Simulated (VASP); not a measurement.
Write the native input for VASP 6.6.1 that does the following.

| Quantity | Value |
| --- | --- |
| Task | single point |
| Functional | PBE |
| Potentials or basis | VASP PAW PBE potentials, release 64 (B, N) |
| Cutoff | 520 eV |
| k mesh | 6 × 6 × 6 |
| Occupations | gaussian, width 0.1 eV |
| Spin | no spin polarisation |
| Dipole correction | no |
| Further INCAR settings | ALGO = Normal; EDIFF = 1e-06; NBANDS = 18 |

The structure of B3N2 lies in POSCAR:

```
B3N2
1.0
    3.7060998300      0.0000000000      0.0000000000
    0.0000000000      3.7060998300      0.0000000000
    0.0000000000      0.0000000000      3.7060998300
B N
3 2
Direct
    0.0000000000      0.5000000000      0.5000000000
    0.5000000000      0.0000000000      0.5000000000
    0.5000000000      0.5000000000      0.0000000000
    0.0000000000      0.0000000000      0.0000000000
    0.5000000000      0.5000000000      0.5000000000
```

The cell was built by a generator and needn't be a form met in nature.

The cell isn't the ideal one: random cell by space group and Wyckoff sites (Pm-3m, No. 221).

These files were run (other wordings do the same):

INCAR

```
SYSTEM = B3N2
ALGO = Normal ; EDIFF = 1E-6
ENCUT = 520 ; GGA = PE
ISIF = 2 ; ISMEAR = 0
LASPH = .TRUE. ; LCHARG = .FALSE.
LREAL = .FALSE. ; LWAVE = .FALSE.
NBANDS = 18 ; NELM = 100
PREC = Accurate ; SIGMA = 0.1
```

KPOINTS

```
k-points
0
G
  6 6 6
  0 0 0
```

Potentials or basis: VASP PAW PBE potentials, release 64 (B, N).

Run with:

```sh
$ cat potpaw_PBE.64/B/POTCAR potpaw_PBE.64/N/POTCAR > POTCAR
$ mpirun -np 1 vasp_std > vasp.out
```

It gave:

- Pressure: -28.8 GPa
- Band gap on the k mesh: none (metal or under the smearing width)

Caveat: the pressure on the cell as given is tens of GPa.

Run time: 14 s on 1 thread of Intel(R) Xeon(R) Platinum 8559C (Emerald Rapids), with other jobs on the host, peak memory 0.15 GiB.
